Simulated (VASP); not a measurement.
OSZICAR of a VASP run on C$_{35}$Si$_{35}$:

**OSZICAR**
```
...
RMM:   7    -0.494392506756E+03   -0.99496E-04   -0.15109E-03   729   0.630E-02    0.876E-02
RMM:   8    -0.494392425742E+03    0.81014E-04   -0.38159E-04   713   0.356E-02    0.248E-02
RMM:   9    -0.494392436049E+03   -0.10307E-04   -0.10284E-04   662   0.187E-02    0.170E-02
RMM:  10    -0.494392432919E+03    0.31298E-05   -0.27974E-05   474   0.920E-03
   4 F= -.49439243E+03 E0= -.49439243E+03  d E =-.278259E+00  mag=     2.0000
       N       E                     dE             d eps       ncg     rms          rms(c)
DAV:   1    -0.494393679570E+03   -0.12435E-02   -0.21704E-01   816   0.108E+00    0.129E-01
RMM:   2    -0.494393741827E+03   -0.62257E-04   -0.37526E-03   712   0.142E-01    0.586E-02
RMM:   3    -0.494393705610E+03    0.36217E-04   -0.81574E-04   714   0.597E-02    0.365E-02
RMM:   4    -0.494393713817E+03   -0.82072E-05   -0.20406E-04   743   0.278E-02    0.254E-02
RMM:   5    -0.494393717344E+03   -0.35263E-05   -0.39348E-05   523   0.134E-02
   5 F= -.49439372E+03 E0= -.49439372E+03  d E =-.279543E+00  mag=     2.0000
       N       E                     dE             d eps       ncg     rms          rms(c)
DAV:   1    -0.494522079584E+03   -0.12837E+00   -0.23257E+01   728   0.111E+01    0.118E+00
RMM:   2    -0.494536545891E+03   -0.14466E-01   -0.36062E-01   712   0.139E+00    0.566E-01
RMM:   3    -0.494535200951E+03    0.13449E-02   -0.70455E-02   717   0.567E-01    0.351E-01
RMM:   4    -0.494535800275E+03   -0.59932E-03   -0.18711E-02   759   0.269E-01    0.214E-01
RMM:   5    -0.494536143627E+03   -0.34335E-03   -0.43960E-03   738   0.132E-01    0.147E-01
RMM:   6    -0.494536077855E+03    0.65771E-04   -0.13221E-03   768   0.682E-02    0.833E-02
RMM:   7    -0.494536112670E+03   -0.34815E-04   -0.60551E-04   718   0.394E-02    0.568E-02
RMM:   8    -0.494536080835E+03    0.31835E-04   -0.15048E-04   673   0.225E-02    0.172E-02
RMM:   9    -0.494536087597E+03   -0.67619E-05   -0.36295E-05   503   0.115E-02
   6 F= -.49453609E+03 E0= -.49453609E+03  d E =-.142370E+00  mag=     2.0000
       N       E                     dE             d eps       ncg     rms          rms(c)
DAV:   1    -0.494540094570E+03   -0.40137E-02   -0.10857E+00   784   0.238E+00    0.265E-01
RMM:   2    -0.494540775804E+03   -0.68123E-03   -0.17116E-02   712   0.301E-01    0.123E-01
RMM:   3    -0.494540748950E+03    0.26854E-04   -0.33455E-03   718   0.123E-01    0.807E-02
RMM:   4    -0.494540766814E+03   -0.17865E-04   -0.85513E-04   756   0.578E-02    0.525E-02
RMM:   5    -0.494540781179E+03   -0.14365E-04   -0.22085E-04   711   0.300E-02    0.361E-02
RMM:   6    -0.494540776680E+03    0.44995E-05   -0.79457E-05   630   0.163E-02
   7 F= -.49454078E+03 E0= -.49454077E+03  d E =-.147059E+00  mag=     2.0000
       N       E                     dE             d eps       ncg     rms          rms(c)
DAV:   1    -0.494597850696E+03   -0.57070E-01   -0.18200E+01   728   0.986E+00    0.999E-01
RMM:   2    -0.494604112407E+03   -0.62617E-02   -0.25221E-01   712   0.116E+00    0.470E-01
RMM:   3    -0.494601738083E+03    0.23743E-02   -0.51720E-02   715   0.488E-01    0.267E-01
RMM:   4    -0.494602733840E+03   -0.99576E-03   -0.13838E-02   750   0.235E-01    0.170E-01
RMM:   5    -0.494603003235E+03   -0.26939E-03   -0.26058E-03   764   0.101E-01    0.994E-02
RMM:   6    -0.494603035722E+03   -0.32487E-04   -0.57869E-04   751   0.482E-02    0.484E-02
RMM:   7    -0.494603051165E+03   -0.15443E-04   -0.15972E-04   716   0.246E-02    0.226E-02
RMM:   8    -0.494603049103E+03    0.20617E-05   -0.39137E-05   512   0.129E-02
   8 F= -.49460305E+03 E0= -.49460305E+03  d E =-.622724E-01  mag=     2.0000
       N       E                     dE             d eps       ncg     rms          rms(c)
DAV:   1    -0.494603122306E+03   -0.71141E-04   -0.22209E-02   832   0.346E-01    0.372E-02
RMM:   2    -0.494603126244E+03   -0.39382E-05   -0.30738E-04   712   0.403E-02    0.169E-02
RMM:   3    -0.494603123373E+03    0.28708E-05   -0.61542E-05   609   0.170E-02    0.102E-02
RMM:   4    -0.494603123745E+03   -0.37154E-06   -0.15656E-05   441   0.799E-03
   9 F= -.49460312E+03 E0= -.49460312E+03  d E =-.623471E-01  mag=     2.0000
       N       E                     dE             d eps       ncg     rms          rms(c)
DAV:   1    -0.494620704210E+03   -0.17581E-01   -0.37070E+00   736   0.468E+00    0.517E-01
RMM:   2    -0.494623362679E+03   -0.26585E-02   -0.70487E-02   712   0.624E-01    0.244E-01
RMM:   3    -0.494623317043E+03    0.45636E-04   -0.14744E-02   724   0.256E-01    0.156E-01
RMM:   4    -0.494623309204E+03    0.78393E-05   -0.33770E-03   763   0.118E-01    0.106E-01
RMM:   5    -0.494623392174E+03   -0.82970E-04   -0.92303E-04   725   0.620E-02    0.672E-02
RMM:   6    -0.494623361773E+03    0.30401E-04   -0.33170E-04   738   0.340E-02    0.395E-02
RMM:   7    -0.494623372308E+03   -0.10535E-04   -0.10075E-04   647   0.181E-02    0.245E-02
RMM:   8    -0.494623367057E+03    0.52511E-05   -0.30684E-05   483   0.101E-02
  10 F= -.49462337E+03 E0= -.49462337E+03  d E =-.202433E-01  mag=     2.0000
       N       E                     dE             d eps       ncg     rms          rms(c)
DAV:   1    -0.494623409674E+03   -0.37367E-04   -0.86847E-03   840   0.226E-01    0.250E-02
RMM:   2    -0.494623416919E+03   -0.72441E-05   -0.16093E-04   712   0.300E-02    0.123E-02
RMM:   3    -0.494623416099E+03    0.81950E-06   -0.32291E-05   488   0.122E-02    0.775E-03
RMM:   4    -0.494623416133E+03   -0.33939E-07   -0.61985E-06   423   0.534E-03
  11 F= -.49462342E+03 E0= -.49462342E+03  d E =-.202924E-01  mag=     2.0000
       N       E                     dE             d eps       ncg     rms          rms(c)
DAV:   1    -0.494629076052E+03   -0.56600E-02   -0.10371E+00   732   0.258E+00    0.265E-01
RMM:   2    -0.494629443177E+03   -0.36713E-03   -0.18329E-02   714   0.319E-01    0.123E-01
RMM:   3    -0.494629312124E+03    0.13105E-03   -0.41634E-03   724   0.133E-01    0.623E-02
RMM:   4    -0.494629352495E+03   -0.40372E-04   -0.10282E-03   779   0.615E-02    0.370E-02
RMM:   5    -0.494629367226E+03   -0.14731E-04   -0.13650E-04   718   0.261E-02    0.213E-02
RMM:   6    -0.494629369530E+03   -0.23037E-05   -0.42770E-05   545   0.131E-02
  12 F= -.49462937E+03 E0= -.49462937E+03  d E =-.595340E-02  mag=     2.0000
       N       E                     dE             d eps       ncg     rms          rms(c)
DAV:   1    -0.494629389418E+03   -0.22191E-04   -0.33959E-03   832   0.148E-01    0.158E-02
RMM:   2    -0.494629390197E+03   -0.77940E-06   -0.56478E-05   625   0.178E-02    0.756E-03
RMM:   3    -0.494629389352E+03    0.84489E-06   -0.10804E-05   426   0.721E-03    0.382E-03
RMM:   4    -0.494629389319E+03    0.32975E-07   -0.29640E-06   398   0.339E-03
  13 F= -.49462939E+03 E0= -.49462939E+03  d E =-.597319E-02  mag=     2.0000
       N       E                     dE             d eps       ncg     rms          rms(c)
DAV:   1    -0.494632247123E+03   -0.28578E-02   -0.38568E-01   732   0.157E+00    0.156E-01
RMM:   2    -0.494632530605E+03   -0.28348E-03   -0.65743E-03   714   0.192E-01    0.761E-02
RMM:   3    -0.494632535420E+03   -0.48145E-05   -0.14382E-03   733   0.791E-02    0.450E-02
RMM:   4    -0.494632540016E+03   -0.45958E-05   -0.34952E-04   763   0.366E-02    0.302E-02
RMM:   5    -0.494632546843E+03   -0.68270E-05   -0.69485E-05   665   0.175E-02
  14 F= -.49463255E+03 E0= -.49463255E+03  d E =-.315752E-02  mag=     2.0000
       N       E                     dE             d eps       ncg     rms          rms(c)
DAV:   1    -0.494632663653E+03   -0.12364E-03   -0.28115E-02   784   0.423E-01    0.423E-02
RMM:   2    -0.494632692008E+03   -0.28355E-04   -0.50934E-04   714   0.534E-02    0.229E-02
RMM:   3    -0.494632694456E+03   -0.24483E-05   -0.11358E-04   732   0.222E-02    0.138E-02
RMM:   4    -0.494632695196E+03   -0.74009E-06   -0.23645E-05   455   0.103E-02
  15 F= -.49463270E+03 E0= -.49463269E+03  d E =-.330588E-02  mag=     2.0000
       N       E                     dE             d eps       ncg     rms          rms(c)
DAV:   1    -0.494634028105E+03   -0.13336E-02   -0.32848E-01   716   0.145E+00    0.146E-01
RMM:   2    -0.494634133612E+03   -0.10551E-03   -0.50058E-03   712   0.166E-01    0.680E-02
RMM:   3    -0.494634108627E+03    0.24986E-04   -0.12056E-03   727   0.705E-02    0.360E-02
RMM:   4    -0.494634119335E+03   -0.10708E-04   -0.28147E-04   756   0.324E-02    0.234E-02
RMM:   5    -0.494634124785E+03   -0.54504E-05   -0.50643E-05   560   0.148E-02
  16 F= -.49463412E+03 E0= -.49463412E+03  d E =-.142959E-02  mag=     2.0000
       N       E                     dE             d eps       ncg     rms          rms(c)
DAV:   1    -0.494634125700E+03   -0.63650E-05   -0.33997E-04   808   0.468E-02    0.107E-02
RMM:   2    -0.494634125471E+03    0.22929E-06   -0.92042E-06   409   0.738E-03    0.524E-03
RMM:   3    -0.494634125658E+03   -0.18726E-06   -0.14730E-06   371   0.276E-03    0.338E-03
RMM:   4    -0.494634125623E+03    0.35074E-07   -0.17099E-07   152   0.142E-03
  17 F= -.49463413E+03 E0= -.49463413E+03  d E =-.143043E-02  mag=     2.0000
       N       E                     dE             d eps       ncg     rms          rms(c)
DAV:   1    -0.494634660776E+03   -0.53512E-03   -0.12779E-01   716   0.907E-01    0.916E-02
RMM:   2    -0.494634738540E+03   -0.77764E-04   -0.21738E-03   712   0.110E-01    0.435E-02
RMM:   3    -0.494634728174E+03    0.10366E-04   -0.47450E-04   726   0.449E-02    0.233E-02
RMM:   4    -0.494634730003E+03   -0.18290E-05   -0.11387E-04   734   0.210E-02    0.117E-02
RMM:   5    -0.494634732099E+03   -0.20960E-05   -0.16910E-05   446   0.942E-03
  18 F= -.49463473E+03 E0= -.49463473E+03  d E =-.606476E-03  mag=     2.0000
```

Question: Which electronic solver shows in the log?

Answer: Both blocked Davidson (DAV) and RMM-DIIS (RMM) show: each ionic step opens with a Davidson iteration and goes on with RMM-DIIS. The INCAR had ALGO = Fast.

Question: How was spin treated?

Answer: Collinear spin (ISPIN = 2): the summary line carries one mag value, 2.00 μB in the cell.

Question: Can the final energy be trusted as converged?

Answer: The run converged. It stopped with EDIFF = 1E-5, NELM = 100, NSW = 60 and EDIFFG = -0.03 after 18 ionic steps (PBE GGA, plane waves, VASP's PBE PAW potentials (set 64)).  The cell is charged, with a uniform compensating background. The supercell is sampled at Γ alone, which is coarse: total energies, pressure and levels can be off, energies of defects by several tenths of an eV.

The cell is a supercell with a defect, built from SiC (4h): vac_Si-vac_C, charge -2. The total moment is imposed (NUPDOWN), so this need not be the lowest spin state.
